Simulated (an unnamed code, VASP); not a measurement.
## AgH3Pb: VASP beside the unnamed code

One calculation is typed for both programs; each brings its own data sets. How far apart do they land? The cell is generated by rule, not measured, and may not be a known phase. The cell is taken from a series of runs on this material, whose earlier steps may have relaxed, scaled, displaced or heated it; both programs get it as it stands.

Main program and level: unnamed code; plane waves, with VASP 6.6.1 beside it; PBEsol.

The structure was built from a prototype and need not be the compound's stable phase.

## Step 1: Starting point

Symmetry: I4/mcm, No. 140, tetragonal system. Conventional cell: a = 5.816 Å, b = 5.816 Å, c = 7.824 Å, α = 90.00°, β = 90.00°, γ = 90.00°. Nearest to Ag lie 4 H at 2.25 Å. Pb has 6 H at 1.96 to 2.27 Å nearest. Nearest to H lie 1 H at 2.21 Å and 2 Ag at 2.25 Å and 2 Pb at 2.27 Å. Nearest to H lie 2 Pb at 1.96 Å. Farther neighbours are not listed.

Coordinates:

```xyz
10
Lattice="-2.9078 2.9078 3.9122 2.9078 -2.9078 3.9122 2.9078 2.9078 -3.9122" Properties=species:S:1:pos:R:3 pbc="T T T"
Ag    0.0000    2.9078    1.9561
Ag    2.9078    0.0000    1.9561
Pb    0.0000    0.0000    3.9122
Pb    0.0000    0.0000    0.0000
H     2.1279    0.7799    3.9122
H     0.7799    2.1279    0.0000
H     0.0000    0.0000    5.8684
H     0.0000    0.0000    1.9561
H     3.6877    0.7799    0.0000
H    -0.7799    2.1279    3.9122
```

## Step 2: VASP: relaxation of cell and atoms, PBEsol

The relaxed volume is the usual yardstick between codes: in a stiff, nearly cubic crystal its relative difference is about their pressure difference at one cell divided by the bulk modulus.

Lines of VASP's logs that name or quote its potential files are left out.

INCAR reads:

```
SYSTEM = AgH3Pb
PREC = Accurate
ENCUT = 500
EDIFF = 1E-07
NELM = 120
ISMEAR = 1
SIGMA = 0.2
LREAL = .FALSE.
ALGO = Normal
GGA = PS
NBANDS = 38
LASPH = .TRUE.
LORBIT = 11
LWAVE = .FALSE.
LCHARG = .FALSE.
ISIF = 3
IBRION = 2
NSW = 80
EDIFFG = -0.005
GGA_COMPAT = .FALSE.
NELMIN = 4
KPAR = 2
```

POSCAR reads:

```
AgH3Pb
1.0
   -2.9078330000      2.9078330000      3.9122430000
    2.9078330000     -2.9078330000      3.9122430000
    2.9078330000      2.9078330000     -3.9122430000
Ag Pb H
2 2 6
Direct
    0.7500000000      0.2500000000      0.5000000000
    0.2500000000      0.7500000000      0.5000000000
    0.5000000000      0.5000000000      0.0000000000
    0.0000000000      0.0000000000      0.0000000000
    0.6341055349      0.8658944651      0.5000000000
    0.3658944651      0.1341055349      0.5000000000
    0.7500000000      0.7500000000      0.0000000000
    0.2500000000      0.2500000000      0.0000000000
    0.1341055349      0.6341055349      0.7682110698
    0.8658944651      0.3658944651      0.2317889302
```

KPOINTS reads:

```
Automatic mesh
0
Gamma
10 10 10
0 0 0
```

PAW data sets: Ag, Pb_d and H (PBE family, release 64).

Started as:

```sh
$ mpirun -np 2 vasp_std
```

Numbers of over 12 decimals in the logs are rounded to 6 here.

The program printed:

```text
[banner, memory and clock lines left out]
running    2 mpi-ranks, on    1 nodes
 distrk:  each k-point on    1 cores,    2 groups
 distr:  one band on    1 cores,    1 groups

 POSCAR found type information on POSCAR AgPbH
 POSCAR found :  3 types and      10 ions
|                                                                             |
|               ----> ADVICE to this user running VASP <----                  |
|                                                                             |
|     You enforced a specific xc type in the INCAR file but a different       |
|     [... a line on the potential file left out ...]
|     I HOPE YOU KNOW WHAT YOU ARE DOING!                                     |
|                                                                             |

 LDA part: xc-table for (Slater+PW92), standard interpolation
 POSCAR, INCAR and KPOINTS ok, starting setup
 FFT: planning ... GRIDC
 FFT: planning ... GRID_SOFT
 FFT: planning ... GRID
 WAVECAR not read
 entering main loop
       N       E                     dE             d eps       ncg     rms          rms(c)
DAV:   1     0.525022603010E+03    0.52502E+03   -0.25493E+04  7752   0.153E+03
DAV:   2     0.168637632744E+02   -0.50816E+03   -0.48761E+03  7956   0.413E+02
DAV:   3    -0.281486663318E+02   -0.45012E+02   -0.43740E+02  9272   0.146E+02
DAV:   4    -0.298543466117E+02   -0.17057E+01   -0.16984E+01  8874   0.280E+01
DAV:   5    -0.299290338935E+02   -0.74687E-01   -0.74679E-01 10806   0.615E+00    0.705E+00
DAV:   6    -0.283557388219E+02    0.15733E+01   -0.41713E+00  8314   0.151E+01    0.521E+00
DAV:   7    -0.282259952610E+02    0.12974E+00   -0.92107E-01  9768   0.516E+00    0.205E+00
DAV:   8    -0.282071268762E+02    0.18868E-01   -0.82579E-02 10618   0.139E+00    0.629E-01
DAV:   9    -0.282080316266E+02   -0.90475E-03   -0.87061E-03  9722   0.706E-01    0.130E-01
DAV:  10    -0.282077888162E+02    0.24281E-03   -0.75461E-04  9064   0.189E-01    0.511E-02
DAV:  11    -0.282077690775E+02    0.19739E-04   -0.18773E-04  9442   0.903E-02    0.110E-02
DAV:  12    -0.282077714175E+02   -0.23400E-05   -0.13621E-05  9536   0.216E-02    0.570E-03
DAV:  13    -0.282077706934E+02    0.72409E-06   -0.10203E-06  8370   0.611E-03    0.110E-03
DAV:  14    -0.282077705324E+02    0.16099E-06   -0.19424E-07  6366   0.296E-03    0.552E-04
DAV:  15    -0.282077704908E+02    0.41646E-07   -0.17885E-08  4524   0.109E-03
   1 F= -.28207770E+02 E0= -.28206742E+02  d E =-.282078E+02
[...]
2 F= -.28208342E+02 E0= -.28207242E+02  d E =-.571507E-03
[...]
3 F= -.28209191E+02 E0= -.28207891E+02  d E =-.142053E-02
[...]
4 F= -.28209247E+02 E0= -.28207893E+02  d E =-.147699E-02
 curvature:  -2.39 expect dE=-0.628E-03 dE for cont linesearch -0.144E-06
 trial: gam= 0.41782 g(F)=  0.229E-07 g(S)=  0.263E-03 ort =-0.623E-05 (trialstep = 0.174E+01)
 search vector abs. value=  0.370E-03
 bond charge predicted
       N       E                     dE             d eps       ncg     rms          rms(c)
DAV:   1    -0.282171894473E+02   -0.79420E-02   -0.20193E-01  8970   0.458E+00    0.539E-01
DAV:   2    -0.282102645029E+02    0.69249E-02   -0.21036E-02  8586   0.149E+00    0.181E-01
DAV:   3    -0.282095871199E+02    0.67738E-03   -0.18471E-03  9898   0.411E-01    0.921E-02
DAV:   4    -0.282095021403E+02    0.84980E-04   -0.32487E-04 11624   0.160E-01    0.233E-02
DAV:   5    -0.282095035895E+02   -0.14493E-05   -0.35812E-05  9492   0.521E-02    0.167E-02
DAV:   6    -0.282095051941E+02   -0.16045E-05   -0.12916E-05  8554   0.257E-02    0.460E-03
DAV:   7    -0.282095048381E+02    0.35597E-06   -0.14928E-06  8618   0.109E-02    0.841E-04
DAV:   8    -0.282095048840E+02   -0.45917E-07   -0.19557E-07  5580   0.330E-03
   5 F= -.28209505E+02 E0= -.28208076E+02  d E =-.257407E-03
 trial-energy change:   -0.000257  1 .order   -0.000253   -0.000452   -0.000054
 step:   1.9541(harm=  1.9711)  dis= 0.00010  next Energy=   -28.209508 (dE=-0.261E-03)
 reached required accuracy - stopping structural energy minimisation
```

Hardware: 2 MPI ranks of Intel Xeon at 2.80GHz (Skylake/Cascade Lake), shared host.

Parts of OUTCAR (step 2):

```text
ion  position               nearest neighbor table
   1  0.750  0.250  0.500-   5 2.25   6 2.25   9 2.25  10 2.25   3 3.50   4 3.50   3 3.50   4 3.50
                             3 3.50   4 3.50   3 3.50   4 3.50
   2  0.250  0.750  0.500-   5 2.25   6 2.25   9 2.25  10 2.25   4 3.50   3 3.50   3 3.50   4 3.50
                             3 3.50   4 3.50   4 3.50   3 3.50
   3  0.500  0.500  0.000-   7 1.96   8 1.96   5 2.27   9 2.27  10 2.27   6 2.27   1 3.50   2 3.50
                             2 3.50   1 3.50   2 3.50   1 3.50   2 3.50   1 3.50   4 3.91   4 3.91
   4  0.000  0.000  0.000-   7 1.96   8 1.96   6 2.27   9 2.27  10 2.27   5 2.27   1 3.50   2 3.50
                             1 3.50   1 3.50   2 3.50   2 3.50   1 3.50   2 3.50   3 3.91   3 3.91
   5  0.634  0.866  0.500-   1 2.25   2 2.25   4 2.27   3 2.27
   6  0.366  0.134  0.500-   1 2.25   2 2.25   3 2.27   4 2.27
   7  0.750  0.750  0.000-   3 1.96   4 1.96
   8  0.250  0.250  0.000-   3 1.96   4 1.96
   9  0.134  0.634  0.768-   1 2.25   2 2.25   3 2.27   4 2.27
  10  0.866  0.366  0.232-   1 2.25   2 2.25   3 2.27   4 2.27

  LATTYP: Found a body centered tetragonal cell.
 ALAT       =     5.8156660000
 C/A-ratio  =     1.3454152972

 Subroutine GETGRP returns: Found 16 space group operations
 (whereof  8 operations were pure point group operations)

The static configuration has the point symmetry C_4h.
 The point group associated with its full space group is D_4h.

 Found    102 irreducible k-points:

   k-points           NKPTS =    102   k-points in BZ     NKDIM =    102   number of bands    NBANDS=     38

   dimension x,y,z NGX =    42 NGY =   42 NGZ =   42
   dimension x,y,z NGXF=    84 NGYF=   84 NGZF=   84

   ENCUT  =  500.0 eV  36.75 Ry    6.06 a.u.  10.35 10.35 10.35*2*pi/ulx,y,z

   NELECT =      56.0000    total number of electrons

 k-points in reciprocal lattice and weights: Automatic mesh
   0.00000000  0.00000000  0.00000000       0.001
   0.10000000  0.00000000 -0.00000000       0.008
   0.20000000  0.00000000 -0.00000000       0.008
   0.30000000  0.00000000  0.00000000       0.008
   0.40000000  0.00000000 -0.00000000       0.008
   0.50000000  0.00000000 -0.00000000       0.004
   0.10000000  0.10000000 -0.00000000       0.008
   0.20000000  0.10000000 -0.00000000       0.016
   0.30000000  0.10000000  0.00000000       0.016
[...]
-0.40000000 -0.40000000  0.40000000       0.002
   0.50000000  0.50000000  0.50000000       0.001

 average (electrostatic) potential at core
       1 -73.5911       2 -73.5911       3 -91.9635       4 -91.9635       5 -30.9207
       6 -30.9207       7 -31.7513       8 -31.7513       9 -30.9207      10 -30.9207

 E-fermi :   5.2441

 k-point     1 :       0.0000    0.0000    0.0000
  band No.  band energies     occupation
    ...
     23       1.8020      2.00000
     24       1.9309      2.00000
     25       2.8672      2.00000
     26       2.8672      2.00000
     27       3.4360      2.00000
     28       5.4464     -0.05252
     29       5.4464     -0.05252
     30       5.7232     -0.00365
     31       5.9937     -0.00000
     32       6.1002     -0.00000
    ...

 k-point     2 :       0.1000    0.0000   -0.0000
  band No.  band energies     occupation
    ...
     24       1.8974      2.00000
     25       2.7122      2.00000
     26       2.9062      2.00000
     27       3.3892      2.00000
     28       4.8765      2.02602
     29       5.4711     -0.06811
     30       5.7603     -0.00160
     31       5.7777     -0.00106
     32       6.9681     -0.00000
     33       7.0513     -0.00000
    ...

 k-point     3 :       0.2000    0.0000   -0.0000
  band No.  band energies     occupation
    ...
     24       1.8631      2.00000
     25       2.4240      2.00000
     26       2.9672      2.00000
     27       3.2441      2.00000
     28       4.0447      2.00000
     29       5.6044     -0.02875
     30       5.6932     -0.00669
     31       6.4211     -0.00000
     32       7.4789     -0.00000
     33       8.2888     -0.00000
    ...

  Total       -0.0169042     -0.0169042     -0.0120375      0.0000000     -0.0000000      0.0000000
  in kB       -0.2052212     -0.2052212     -0.1461383      0.0000000     -0.0000000      0.0000000
  external PRESSURE =      -0.1855269 kB  Pullay stress =       0.0000000 kB

  energy-cutoff  :      500.00
  volume of cell :      131.97
      direct lattice vectors                 reciprocal lattice vectors
    -2.893974245  2.893974245  3.939439363     0.000000000  0.172772788  0.126921613
     2.893974245 -2.893974245  3.939439363     0.172772788  0.000000000  0.126921613
     2.893974245  2.893974245 -3.939439363     0.172772788  0.172772788  0.000000000

 POSITION                                       TOTAL-FORCE (eV/Angst)
 -----------------------------------------------------------------------------------
      0.00000      2.89397      1.96972        -0.000000     -0.000000     -0.000000
      2.89397      0.00000      1.96972        -0.000000     -0.000000     -0.000000
      0.00000      0.00000      3.93944        -0.000000     -0.000000     -0.000000
      0.00000      0.00000     -0.00000        -0.000000     -0.000000     -0.000000
      2.11723      0.77674      3.93944         0.002204     -0.002204     -0.000000
      0.77674      2.11723      0.00000        -0.002204      0.002204     -0.000000
      0.00000      0.00000      5.90916         0.000000     -0.000000     -0.000000
      0.00000      0.00000      1.96972         0.000000     -0.000000     -0.000000
      3.67072      0.77674     -0.00000        -0.002204     -0.002204     -0.000000
     -0.77674      2.11723      3.93944         0.002204      0.002204      0.000000
 -----------------------------------------------------------------------------------
    total drift:                               -0.000000      0.000000      0.000000

  FREE ENERGIE OF THE ION-ELECTRON SYSTEM (eV)
  ---------------------------------------------------
  free  energy   TOTEN  =       -28.2095048840 eV

  energy  without entropy=      -28.2052177859  energy(sigma->0) =      -28.20807585

 reached required accuracy - stopping structural energy minimisation

 total charge
# of ion       s       p       d       tot
------------------------------------------
    1        0.350   0.141   9.233   9.725
    2        0.350   0.141   9.233   9.725
    3        1.378   0.767   9.855  12.001
    4        1.378   0.767   9.855  12.001
    5        0.455   0.009   0.000   0.464
    6        0.455   0.009   0.000   0.464
    7        0.481   0.014   0.000   0.496
    8        0.481   0.014   0.000   0.496
    9        0.455   0.009   0.000   0.464
   10        0.455   0.009   0.000   0.464
--------------------------------------------------
tot          6.241   1.881  38.177  46.299

[... 3 further parts left out ...]
```

The run keeps the 16 symmetry operations of its start, so it cannot find a distortion of lower symmetry.

[end of part 1 of 2]

[Lines on the potential files, build, host, timing and source positions are cut from VASP's logs without a mark.]

[Logs are printed without paths, hosts, clocks, repeated set-up lines and the standing remarks that a program may print on its own settings, such as how far it seeks lower states.]

[Hosts, paths, dates, database ids (printed as entryN), source tags and the programs' standing remarks are cut or masked in the printed files.]

[VASP runs that did not converge can be left out without a line of their own.]
